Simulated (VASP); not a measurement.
# Which magnetic order does Fe3PO7 (Grattarolaite) take?

Aim: compare collinear orders of Fe3PO7 (Grattarolaite). The start is a cell from a database of measured crystal structures.

Main program and level: VASP 6.6.1; PBEsol, DFT+U (Fe d 4.5 eV), spin-polarised, from parallel moments; plane waves and PAW (Fe, P, O), in the first sound run; inputs show where later runs differ.

## (1) Set-up

It takes space group R3m (No. 160, trigonal). The conventional cell has a = 8.006 Å, b = 8.006 Å, c = 6.863 Å, α = 90.00°, β = 90.00°, γ = 120.00°. Nearest to Fe lie 5 O at 1.89 to 2.19 Å. Nearest to P lie 4 O at 1.50 to 1.57 Å. Nearest to O lie 1 P at 1.57 Å and 3 Fe at 2.19 Å. O has 3 Fe at 1.89 to 1.92 Å nearest. Nearest to O lie 1 P at 1.50 Å and 1 Fe at 1.92 Å. Farther neighbours and most contacts between anions are not listed.

Coordinates:

```xyz
11
Lattice="4.0030 2.3111 2.2877 -4.0030 2.3111 2.2877 0.0000 -4.6223 2.2877" Properties=species:S:1:pos:R:3 pbc="T T T"
Fe    1.5652   -0.9037    2.8081
Fe    0.0000    1.8073    2.8081
Fe   -1.5652   -0.9037    2.8081
P     0.0000    0.0000    0.0000
O     0.0000    0.0000    1.5709
O    -1.5103    0.8720    3.5363
O     0.0000   -1.7440    3.5363
O     1.5103    0.8720    3.5363
O     2.7581   -1.5924    4.1407
O     0.0000    3.1847    4.1407
O    -2.7581   -1.5924    4.1407
```

## (2) Magnetic order, 11 atoms, start order ferro

Each run starts from other signs of the moments at the same geometry and cutoff; gentle mixing helps it keep them. Any wave vector in a name is a fraction of the reciprocal vectors of the first cell as typed.

Input file INCAR:

```
SYSTEM = Fe3PO7
PREC = Normal
ENCUT = 480
EDIFF = 1E-06
NELM = 150
ISMEAR = -1
SIGMA = 0.05
LREAL = .FALSE.
ALGO = Normal
GGA = PS
NBANDS = 48
ISPIN = 2
MAGMOM = 4 4 4 0 0 0 0 0 0 0 0
LDAU = .TRUE.
LDAUTYPE = 2
LDAUL = 2 -1 -1
LDAUU = 4.5 0 0
LDAUJ = 0 0 0
LDAUPRINT = 1
LASPH = .TRUE.
LMAXMIX = 4
LORBIT = 11
LWAVE = .FALSE.
LCHARG = .TRUE.
KPAR = 4
AMIX = 0.2
BMIX = 1E-04
AMIX_MAG = 0.8
BMIX_MAG = 1E-04
```

Input file POSCAR:

```
Fe3PO7
1.0
    4.0030000000      2.3111331276      2.2876666667
   -4.0030000000      2.3111331276      2.2876666667
    0.0000000000     -4.6222662551      2.2876666667
Fe P O
3 1 7
Direct
    0.5395000000      0.1485000000      0.5395000000
    0.5395000000      0.5395000000      0.1485000000
    0.1485000000      0.5395000000      0.5395000000
    0.0000000000      0.0000000000      0.0000000000
    0.2289000000      0.2289000000      0.2289000000
    0.3895000000      0.7668000000      0.3895000000
    0.3895000000      0.3895000000      0.7668000000
    0.7668000000      0.3895000000      0.3895000000
    0.8330000000      0.1440000000      0.8330000000
    0.8330000000      0.8330000000      0.1440000000
    0.1440000000      0.8330000000      0.8330000000
```

Input file KPOINTS:

```
Automatic mesh
0
Gamma
6 6 6
0 0 0
```

Potentials, in the order of the species: Fe, P and O (PBE family, release 64).

Launch:

```sh
> mpirun -np 4 vasp_std
```

Output:

```text
[banner, memory and clock lines left out]
running    4 mpi-ranks, on    1 nodes
 distrk:  each k-point on    1 cores,    4 groups
 distr:  one band on    1 cores,    1 groups

 POSCAR found type information on POSCAR FeP O
 POSCAR found :  3 types and      11 ions
|                                                                             |
|               ----> ADVICE to this user running VASP <----                  |
|                                                                             |
|     You enforced a specific xc type in the INCAR file but a different       |
|     [... a line on the potential file left out ...]
|     I HOPE YOU KNOW WHAT YOU ARE DOING!                                     |
|                                                                             |

 LDA part: xc-table for (Slater+PW92), standard interpolation
 POSCAR, INCAR and KPOINTS ok, starting setup
 FFT: planning ... GRIDC
 FFT: planning ... GRID_SOFT
 FFT: planning ... GRID
 WAVECAR not read
 entering main loop
       N       E                     dE             d eps       ncg     rms          rms(c)
DAV:   1     0.844567518787E+03    0.84457E+03   -0.31093E+04  6144   0.150E+03
DAV:   2     0.425993807011E+02   -0.80197E+03   -0.72616E+03  6600   0.417E+02
DAV:   3    -0.946531079521E+02   -0.13725E+03   -0.13371E+03  7216   0.202E+02
DAV:   4    -0.101073760874E+03   -0.64207E+01   -0.63810E+01  8024   0.470E+01
DAV:   5    -0.101285419101E+03   -0.21166E+00   -0.21140E+00  8640   0.773E+00    0.509E+01
DAV:   6    -0.828152168352E+02    0.18470E+02   -0.40471E+01  9472   0.698E+01    0.497E+01
DAV:   7    -0.800089167510E+02    0.28063E+01   -0.19722E+01  9576   0.592E+01    0.469E+01
DAV:   8    -0.812721746790E+02   -0.12633E+01   -0.91319E+00  8856   0.520E+01    0.279E+01
DAV:   9    -0.818976031663E+02   -0.62543E+00   -0.24878E+01  9128   0.106E+02    0.460E+01
DAV:  10    -0.800441738846E+02    0.18534E+01   -0.13713E+01  8520   0.671E+01    0.431E+00
DAV:  11    -0.801778965455E+02   -0.13372E+00   -0.15518E+00  7440   0.701E+00    0.354E+00
DAV:  12    -0.800954468835E+02    0.82450E-01   -0.16848E-01  9296   0.787E+00    0.126E+00
DAV:  13    -0.800957171741E+02   -0.27029E-03   -0.13883E-01  9736   0.472E+00    0.778E-01
DAV:  14    -0.800964133457E+02   -0.69617E-03   -0.29393E-02  8576   0.143E+00    0.378E-01
DAV:  15    -0.800966043049E+02   -0.19096E-03   -0.64779E-03  8512   0.123E+00    0.484E-01
DAV:  16    -0.800966405754E+02   -0.36271E-04   -0.34586E-03  9240   0.928E-01    0.126E-01
DAV:  17    -0.800965743641E+02    0.66211E-04   -0.59474E-04  8664   0.177E-01    0.792E-02
DAV:  18    -0.800965705931E+02    0.37710E-05   -0.19180E-04  9376   0.107E-01    0.335E-02
DAV:  19    -0.800965749912E+02   -0.43981E-05   -0.22861E-05  7800   0.533E-02    0.173E-02
DAV:  20    -0.800965750668E+02   -0.75611E-07   -0.13468E-05  8856   0.425E-02    0.186E-02
DAV:  21    -0.800965750705E+02   -0.36598E-08   -0.26206E-06  5792   0.118E-02
   1 F= -.80096575E+02 E0= -.80096575E+02  d E =-.134388E-08  mag=    15.0000
```

Wall time 80 s (4 MPI ranks of AMD EPYC 9R14 (Zen 4), shared host); peak memory 1.3 GiB.

The logs omit lines about the potential files and the build; timing stands in the text.

OUTCAR, selected parts (step 2):

```text
ion  position               nearest neighbor table
   1  0.539  0.148  0.539-   6 1.89   9 1.92   7 1.92   8 1.92   5 2.19
   2  0.539  0.539  0.148-   7 1.89  10 1.92   8 1.92   6 1.92   5 2.19
   3  0.148  0.539  0.539-   8 1.89  11 1.92   7 1.92   6 1.92   5 2.19
   4  0.000  0.000  0.000-   9 1.50  11 1.50  10 1.50   5 1.57
   5  0.229  0.229  0.229-   4 1.57   3 2.19   1 2.19   2 2.19
   6  0.389  0.767  0.389-   1 1.89   2 1.92   3 1.92
   7  0.389  0.389  0.767-   2 1.89   1 1.92   3 1.92
   8  0.767  0.389  0.389-   3 1.89   2 1.92   1 1.92
   9  0.833  0.144  0.833-   4 1.50   1 1.92
  10  0.833  0.833  0.144-   4 1.50   2 1.92
  11  0.144  0.833  0.833-   4 1.50   3 1.92

  LATTYP: Found a trigonal (rhomboedric) cell.
 ALAT       =     5.1573989676
 COS(alpha) =    -0.2048686873

 Subroutine GETGRP returns: Found  6 space group operations
 (whereof  6 operations were pure point group operations)

The static configuration has the point symmetry C_3v.

 Found     32 irreducible k-points:

   k-points           NKPTS =     32   k-points in BZ     NKDIM =     32   number of bands    NBANDS=     48

   dimension x,y,z NGX =    28 NGY =   28 NGZ =   28
   dimension x,y,z NGXF=    56 NGYF=   56 NGZF=   56

   ENCUT  =  480.0 eV  35.28 Ry    5.94 a.u.   9.21  9.21  9.21*2*pi/ulx,y,z

   NELECT =      71.0000    total number of electrons

 k-points in reciprocal lattice and weights: Automatic mesh
   0.00000000  0.00000000  0.00000000       0.005
   0.16666667 -0.00000000 -0.00000000       0.028
   0.33333333 -0.00000000 -0.00000000       0.028
   0.50000000 -0.00000000  0.00000000       0.014
   0.16666667  0.16666667 -0.00000000       0.028
   0.33333333  0.16666667  0.00000000       0.056
   0.50000000  0.16666667 -0.00000000       0.056
  -0.33333333  0.16666667  0.00000000       0.056
  -0.16666667  0.16666667  0.00000000       0.028
[...]
-0.33333333  0.50000000  0.33333333       0.028
   0.50000000  0.50000000  0.50000000       0.005

atom =   1  type =  1  l = 2

 onsite density matrix

spin component  1

  1.0056 -0.0013 -0.0107 -0.0202  0.0019
 -0.0013  1.0126  0.0017 -0.0237 -0.0217
 -0.0107  0.0017  0.9994 -0.0029  0.0061
 -0.0202 -0.0237 -0.0029  1.0399 -0.0013
  0.0019 -0.0217  0.0061 -0.0013  1.0077

spin component  2

  0.1456 -0.0197 -0.0348 -0.0362  0.0055
 -0.0197  0.1505  0.0093 -0.0505 -0.0590
 -0.0348  0.0093  0.1290 -0.0161  0.0201
 -0.0362 -0.0505 -0.0161  0.2089 -0.0197
  0.0055 -0.0590  0.0201 -0.0197  0.1520

 occupancies and eigenvectors

  o =  0.0658  v =  0.0000  0.0000  0.0000  0.0000  0.0000  0.3096  0.6801 -0.0000  0.3926  0.5362      0.0000  0.0000  0.0000  0.0000  0.0000  0.0000  0.0000  0.0000  0.0000  0.0000
  o =  0.0889  v =  0.0000  0.0000  0.0000  0.0000  0.0000 -0.5587  0.0997 -0.7376 -0.1727  0.3226      0.0000  0.0000  0.0000  0.0000  0.0000  0.0000  0.0000  0.0000  0.0000  0.0000
  o =  0.1758  v =  0.0000  0.0000  0.0000  0.0000  0.0000  0.6379 -0.0472 -0.6698  0.0818 -0.3683      0.0000  0.0000  0.0000  0.0000  0.0000  0.0000  0.0000  0.0000  0.0000  0.0000
  o =  0.2107  v =  0.0000  0.0000  0.0000  0.0000  0.0000  0.3926 -0.5362  0.0000 -0.3096  0.6801      0.0000  0.0000  0.0000  0.0000  0.0000  0.0000  0.0000  0.0000  0.0000  0.0000
  o =  0.2448  v =  0.0000  0.0000  0.0000  0.0000  0.0000  0.1759  0.4877  0.0859 -0.8447 -0.1016      0.0000  0.0000  0.0000  0.0000  0.0000  0.0000  0.0000  0.0000  0.0000  0.0000
  o =  0.9809  v = -0.3134 -0.6748  0.0000 -0.3896 -0.5428  0.0000  0.0000  0.0000  0.0000  0.0000      0.0000  0.0000  0.0000  0.0000  0.0000  0.0000  0.0000  0.0000  0.0000  0.0000
  o =  0.9858  v = -0.5991  0.1158 -0.6840 -0.2005  0.3459  0.0000  0.0000  0.0000  0.0000  0.0000      0.0000  0.0000  0.0000  0.0000  0.0000  0.0000  0.0000  0.0000  0.0000  0.0000
  o =  1.0113  v =  0.5559 -0.1184 -0.7293  0.2051 -0.3209  0.0000  0.0000  0.0000  0.0000  0.0000      0.0000  0.0000  0.0000  0.0000  0.0000  0.0000  0.0000  0.0000  0.0000  0.0000
  o =  1.0269  v =  0.3896 -0.5428 -0.0000 -0.3134  0.6748  0.0000  0.0000  0.0000  0.0000  0.0000      0.0000  0.0000  0.0000  0.0000  0.0000  0.0000  0.0000  0.0000  0.0000  0.0000
  o =  1.0603  v = -0.2866 -0.4718  0.0152  0.8171  0.1654  0.0000  0.0000  0.0000  0.0000  0.0000      0.0000  0.0000  0.0000  0.0000  0.0000  0.0000  0.0000  0.0000  0.0000  0.0000

atom =   2  type =  1  l = 2

 onsite density matrix

spin component  1

  1.0088 -0.0000  0.0000 -0.0225 -0.0000
 -0.0000  1.0536 -0.0033 -0.0000 -0.0194
  0.0000 -0.0033  0.9994  0.0000 -0.0123
 -0.0225 -0.0000  0.0000  0.9990 -0.0000
 -0.0000 -0.0194 -0.0123 -0.0000  1.0045

spin component  2

  0.1551  0.0000 -0.0000 -0.0704 -0.0000
  0.0000  0.2380 -0.0186  0.0000 -0.0249
 -0.0000 -0.0186  0.1290  0.0000 -0.0402
 -0.0704  0.0000  0.0000  0.1214  0.0000
 -0.0000 -0.0249 -0.0402  0.0000  0.1425

 occupancies and eigenvectors

  o =  0.0658  v =  0.0000  0.0000  0.0000  0.0000  0.0000 -0.6192  0.0000 -0.0000 -0.7853 -0.0000      0.0000  0.0000  0.0000  0.0000  0.0000  0.0000  0.0000  0.0000  0.0000  0.0000
  o =  0.0889  v =  0.0000  0.0000  0.0000  0.0000  0.0000  0.0000  0.1994  0.7376 -0.0000  0.6451      0.0000  0.0000  0.0000  0.0000  0.0000  0.0000  0.0000  0.0000  0.0000  0.0000
  o =  0.1758  v =  0.0000  0.0000  0.0000  0.0000  0.0000  0.0000  0.0944 -0.6698  0.0000  0.7366      0.0000  0.0000  0.0000  0.0000  0.0000  0.0000  0.0000  0.0000  0.0000  0.0000
  o =  0.2107  v =  0.0000  0.0000  0.0000  0.0000  0.0000 -0.7853  0.0000  0.0000  0.6192  0.0000      0.0000  0.0000  0.0000  0.0000  0.0000  0.0000  0.0000  0.0000  0.0000  0.0000
  o =  0.2448  v =  0.0000  0.0000  0.0000  0.0000  0.0000  0.0000 -0.9754  0.0859 -0.0000  0.2032      0.0000  0.0000  0.0000  0.0000  0.0000  0.0000  0.0000  0.0000  0.0000  0.0000
  o =  0.9809  v =  0.6267  0.0000 -0.0000  0.7792  0.0000  0.0000  0.0000  0.0000  0.0000  0.0000      0.0000  0.0000  0.0000  0.0000  0.0000  0.0000  0.0000  0.0000  0.0000  0.0000
  o =  0.9858  v =  0.0000 -0.2316 -0.6840 -0.0000 -0.6918  0.0000  0.0000  0.0000  0.0000  0.0000      0.0000  0.0000  0.0000  0.0000  0.0000  0.0000  0.0000  0.0000  0.0000  0.0000
  o =  1.0113  v =  0.0000 -0.2369  0.7293  0.0000 -0.6419  0.0000  0.0000  0.0000  0.0000  0.0000      0.0000  0.0000  0.0000  0.0000  0.0000  0.0000  0.0000  0.0000  0.0000  0.0000
  o =  1.0269  v = -0.7792  0.0000 -0.0000  0.6267  0.0000  0.0000  0.0000  0.0000  0.0000  0.0000      0.0000  0.0000  0.0000  0.0000  0.0000  0.0000  0.0000  0.0000  0.0000  0.0000
[...]
o =  0.0889  v =  0.0000  0.0000  0.0000  0.0000  0.0000  0.5587  0.0997 -0.7376  0.1727  0.3226      0.0000  0.0000  0.0000  0.0000  0.0000  0.0000  0.0000  0.0000  0.0000  0.0000
  o =  0.1758  v =  0.0000  0.0000  0.0000  0.0000  0.0000 -0.6379 -0.0472 -0.6698 -0.0818 -0.3683      0.0000  0.0000  0.0000  0.0000  0.0000  0.0000  0.0000  0.0000  0.0000  0.0000
  o =  0.2107  v =  0.0000  0.0000  0.0000  0.0000  0.0000 -0.3926 -0.5362  0.0000  0.3096  0.6801      0.0000  0.0000  0.0000  0.0000  0.0000  0.0000  0.0000  0.0000  0.0000  0.0000
  o =  0.2448  v =  0.0000  0.0000  0.0000  0.0000  0.0000 -0.1759  0.4877  0.0859  0.8447 -0.1016      0.0000  0.0000  0.0000  0.0000  0.0000  0.0000  0.0000  0.0000  0.0000  0.0000
  o =  0.9809  v =  0.3134 -0.6748  0.0000  0.3896 -0.5428  0.0000  0.0000  0.0000  0.0000  0.0000      0.0000  0.0000  0.0000  0.0000  0.0000  0.0000  0.0000  0.0000  0.0000  0.0000
  o =  0.9858  v = -0.5991 -0.1158  0.6840 -0.2005 -0.3459  0.0000  0.0000  0.0000  0.0000  0.0000      0.0000  0.0000  0.0000  0.0000  0.0000  0.0000  0.0000  0.0000  0.0000  0.0000
  o =  1.0113  v =  0.5559  0.1184  0.7293  0.2051  0.3209  0.0000  0.0000  0.0000  0.0000  0.0000      0.0000  0.0000  0.0000  0.0000  0.0000  0.0000  0.0000  0.0000  0.0000  0.0000
  o =  1.0269  v =  0.3896  0.5428  0.0000 -0.3134 -0.6748  0.0000  0.0000  0.0000  0.0000  0.0000      0.0000  0.0000  0.0000  0.0000  0.0000  0.0000  0.0000  0.0000  0.0000  0.0000
  o =  1.0603  v = -0.2866  0.4718 -0.0152  0.8171 -0.1654  0.0000  0.0000  0.0000  0.0000  0.0000      0.0000  0.0000  0.0000  0.0000  0.0000  0.0000  0.0000  0.0000  0.0000  0.0000

 average (electrostatic) potential at core
       1 -48.5961       2 -48.5961       3 -48.5961       4 -86.8298       5 -72.5823
       6 -71.5827       7 -71.5827       8 -71.5827       9 -72.0129      10 -72.0129
      11 -72.0129

 E-fermi :   2.9383

 spin component 1
 k-point     1 :       0.0000    0.0000    0.0000
  band No.  band energies     occupation
    ...
     39       1.1662      1.00000
     40       1.6276      1.00000
     41       1.6539      1.00000
     42       1.8958      1.00000
     43       1.8958      1.00000
     44       6.6639      0.00000
     45      10.9660      0.00000
     46      10.9660      0.00000
     47      11.0539      0.00000
     48      12.3106      0.00000

 k-point     2 :       0.1667   -0.0000   -0.0000
  band No.  band energies     occupation
    ...
     39       1.3947      1.00000
     40       1.4987      1.00000
     41       1.5995      1.00000
     42       1.8471      1.00000
     43       1.8492      1.00000
     44       7.0405      0.00000
     45      10.7041      0.00000
     46      11.0733      0.00000
     47      11.1585      0.00000
     48      12.2316      0.00000

 k-point     3 :       0.3333   -0.0000   -0.0000
  band No.  band energies     occupation
    ...
     39       1.4157      1.00000
     40       1.4607      1.00000
     41       1.5900      1.00000
     42       1.8481      1.00000
     43       1.8936      1.00000
     44       7.9498      0.00000
     45      10.0548      0.00000
     46      11.2338      0.00000
     47      11.3500      0.00000
     48      12.1326      0.00000

 k-point     4 :       0.5000   -0.0000    0.0000
  band No.  band energies     occupation
    ...
     39       1.3328      1.00000
     40       1.5307      1.00000
     41       1.5505      1.00000
     42       1.8709      1.00000
     43       2.0020      1.00000
     44       8.9739      0.00000
     45       9.1275      0.00000
     46      11.2345      0.00000
     47      11.5911      0.00000
     48      12.0054      0.00000

 k-point     5 :       0.1667    0.1667   -0.0000
  band No.  band energies     occupation
    ...
     39       1.5009      1.00000
     40       1.6039      1.00000
     41       1.6107      1.00000
     42       1.8427      1.00000
     43       1.8529      1.00000
     44       7.5359      0.00000
     45      10.6870      0.00000
     46      10.7658      0.00000
     47      11.1800      0.00000
     48      12.2034      0.00000

 k-point     6 :       0.3333    0.1667    0.0000
  band No.  band energies     occupation
    ...
     39       1.4834      1.00000
     40       1.5656      1.00000
     41       1.6519      1.00000
     42       1.8329      1.00000
     43       1.9416      1.00000
     44       8.4399      0.00000
     45       9.9660      0.00000
     46      10.8729      0.00000
     47      11.2555      0.00000
     48      11.9216      0.00000

  Total        2.7171505      2.7171505      1.5695389      0.0000000      0.0000000      0.0000000
  in kB       34.2822825     34.2822825     19.8028687      0.0000000      0.0000000      0.0000000
  external PRESSURE =      29.4558112 kB  Pullay stress =       0.0000000 kB

  energy-cutoff  :      480.00
  volume of cell :      126.99
      direct lattice vectors                 reciprocal lattice vectors
     4.003000000  2.311133128  2.287666667     0.124906320  0.072114698  0.145708874
    -4.003000000  2.311133128  2.287666667    -0.124906320  0.072114698  0.145708874
     0.000000000 -4.622266255  2.287666667     0.000000000 -0.144229395  0.145708874

 POSITION                                       TOTAL-FORCE (eV/Angst)
 -----------------------------------------------------------------------------------
      1.56517     -0.90365      2.80811        -0.016731      0.009660      0.181364
      0.00000      1.80731      2.80811         0.000000     -0.019319      0.181364
     -1.56517     -0.90365      2.80811         0.016731      0.009660      0.181364
      0.00000      0.00000      0.00000         0.000000      0.000000      0.421622
      0.00000      0.00000      1.57094         0.000000      0.000000      0.810258
     -1.51033      0.87199      3.53628        -0.002982      0.001722     -0.092114
      0.00000     -1.74398      3.53628         0.000000     -0.003443     -0.092114
      1.51033      0.87199      3.53628         0.002982      0.001722     -0.092114
      2.75807     -1.59237      4.14068        -1.356160      0.782979     -0.499877
      0.00000      3.18474      4.14068         0.000000     -1.565958     -0.499877
     -2.75807     -1.59237      4.14068         1.356160      0.782979     -0.499877
 -----------------------------------------------------------------------------------
    total drift:                               -0.000000      0.000007      0.015659

  FREE ENERGIE OF THE ION-ELECTRON SYSTEM (eV)
  ---------------------------------------------------
  free  energy   TOTEN  =       -80.0965750705 eV

  energy  without entropy=      -80.0965750691  energy(sigma->0) =      -80.09657507

 total charge
# of ion       s       p       d       tot
------------------------------------------
    1        0.401   0.577   5.823   6.801
    2        0.401   0.577   5.823   6.801
    3        0.401   0.577   5.823   6.801
    4        0.917   1.569   0.000   2.485
    5        1.562   3.587   0.000   5.149
    6        1.556   3.491   0.000   5.047
    7        1.556   3.491   0.000   5.047
    8        1.556   3.491   0.000   5.047
    9        1.563   3.628   0.000   5.191
   10        1.563   3.628   0.000   5.191
   11        1.563   3.628   0.000   5.191
--------------------------------------------------
tot         13.038  28.242  17.469  58.749

 magnetization (x)
# of ion       s       p       d       tot
------------------------------------------
    1        0.028   0.065   4.272   4.365
    2        0.028   0.065   4.272   4.365
    3        0.028   0.065   4.272   4.365
    4        0.008   0.020   0.000   0.028
    5        0.016   0.140   0.000   0.156
    6        0.016   0.329   0.000   0.345
    7        0.016   0.329   0.000   0.345
    8        0.016   0.329   0.000   0.345
    9        0.010   0.105   0.000   0.115
   10        0.010   0.105   0.000   0.115
   11        0.010   0.105   0.000   0.115
--------------------------------------------------
tot          0.186   1.659  12.816  14.660

[... 6 further parts left out ...]
```

The magnetic state follows from one typed start and may not be the lowest. The gap is read on the k-mesh alone, so it is an upper bound where the band edges lie off the mesh. The PAW data sets were made with PBE, which is usual practice but a small mismatch for other functionals.

Numbers from this step:

| Quantity | Value |
| --- | --- |
| electronic cycles | 21 |
| electrons | 71 |
| free energy (TOTEN) | -80.0966 eV |
| Fermi energy | 2.938 eV |
| moment of the cell, from the last line of the log | 15 μB |
| metallic | no |
| gap on the k-mesh | 1.883 eV |
| least direct gap on the k-mesh | 2.061 eV |

Spin moment in the PAW sphere by atom:

```tsv
atom	spin moment in the PAW sphere (μB)
Fe1	4.37
Fe2	4.37
Fe3	4.37
P4	0.03
O5	0.16
O6	0.34
O7	0.34
O8	0.34
O9	0.12
O10	0.12
O11	0.12
```

Force by atom:

```tsv
atom	x (eV/Å)	y (eV/Å)	z (eV/Å)	size
Fe1	-0.02	0.01	0.18	0.18
Fe2	0.00	-0.02	0.18	0.18
Fe3	0.02	0.01	0.18	0.18
P4	0.00	0.00	0.42	0.42
O5	0.00	0.00	0.81	0.81
O6	0.00	0.00	-0.09	0.09
O7	0.00	0.00	-0.09	0.09
O8	0.00	0.00	-0.09	0.09
O9	-1.36	0.78	-0.50	1.64
O10	0.00	-1.57	-0.50	1.64
O11	1.36	0.78	-0.50	1.64
```

(Continued in part 2 of 4.)

[Lines on the potential files, build, host, timing and source positions are cut from VASP's logs without a mark.]

[Logs are printed without paths, hosts, clocks, repeated set-up lines and the standing remarks that a program may print on its own settings, such as how far it seeks lower states.]

[Hosts, paths, dates, database ids (printed as entryN), source tags and the programs' standing remarks are cut or masked in the printed files.]

[Runs that stopped without an error message from VASP are left out.]

[In band tables of VASP the shares of atoms and orbitals are scaled to a sum of 1 inside the atoms' spheres.]
